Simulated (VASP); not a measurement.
Here is the system:

```
CELL_PARAMETERS angstrom
      1.78670    -3.09466     0.00000
      1.78670     3.09466     0.00000
      0.00000     0.00000     6.13965
ATOMIC_POSITIONS crystal
  Pt 0.00000 0.00000 0.00000
  S  0.33333 0.66667 0.19959
  S  0.66667 0.33333 0.80041
```

Level of theory: PBE GGA, VASP's PBE PAW potentials (set 64) (plane waves; VASP 6.6.1). Run with 480 eV cut-off, 10×10×6 Γ-centred mesh, Gaussian smearing of 0.050 eV, potentials Pt S.

Without a dispersion term in the relaxation, distances and binding between the weakly bound layers, chains or molecules are unreliable, and so is what depends on them.

Each row applies one change to this cell, which was relaxed at other settings and keeps the small stress of the first row; at a fixed cut-off the stress holds a Pulay part, so it need not integrate to ΔE exactly. Stress is in GPa, positive when the cell is compressed.

```tsv
change	ΔE (meV/atom)	σxx	σyy	σzz	largest shear component, with its sign (GPa)	largest force (eV/Å)
none	0.0	0.06	0.06	0.10	0.00	0.004
isotropic strain of +0.5 % with the ions relaxed	0.4	-0.90	-0.90	0.01	0.00	0.005
isotropic strain of -0.5 % with the ions relaxed	0.9	0.98	0.98	0.12	0.00	0.004
isotropic strain of +1.0 % with the ions relaxed	2.2	-1.77	-1.77	-0.03	0.00	0.004
isotropic strain of -1.0 % with the ions relaxed	3.2	1.97	1.97	0.18	0.00	0.004
isotropic strain of +1.5 % with the ions relaxed	5.2	-2.61	-2.61	-0.06	0.00	0.005
isotropic strain of -1.5 % with the ions relaxed	7.0	3.02	3.02	0.27	0.00	0.003
isotropic strain of -2.0 % with the ions relaxed	?	?	?	?	?	?
isotropic strain of +2.5 % with the ions relaxed	15.0	-4.13	-4.13	-0.05	0.00	0.004
isotropic strain of -2.5 % with the ions relaxed	?	?	?	?	?	?
isotropic strain of +3.0 % with the ions relaxed	21.6	-4.85	-4.85	-0.07	0.00	0.005
isotropic strain of -3.0 % with the ions relaxed	27.2	6.40	6.40	0.61	0.00	0.001
```

**Question.** Complete the blanks.

**Answer.** 
- isotropic strain of -2.0 % with the ions relaxed, ΔE (meV/atom): 12.2
- isotropic strain of -2.0 % with the ions relaxed, σxx: 4.10
- isotropic strain of -2.0 % with the ions relaxed, σyy: 4.10
- isotropic strain of -2.0 % with the ions relaxed, σzz: 0.36
- isotropic strain of -2.0 % with the ions relaxed, largest shear component, with its sign (GPa): 0.00
- isotropic strain of -2.0 % with the ions relaxed, largest force (eV/Å): 0.003
- isotropic strain of -2.5 % with the ions relaxed, ΔE (meV/atom): 18.9
- isotropic strain of -2.5 % with the ions relaxed, σxx: 5.23
- isotropic strain of -2.5 % with the ions relaxed, σyy: 5.23
- isotropic strain of -2.5 % with the ions relaxed, σzz: 0.48
- isotropic strain of -2.5 % with the ions relaxed, largest shear component, with its sign (GPa): 0.00
- isotropic strain of -2.5 % with the ions relaxed, largest force (eV/Å): 0.001

Failed runs are left out, and for metals the shear rows, which the mesh's noise covers.

The compound is PtS2 in the 1T layered structure.
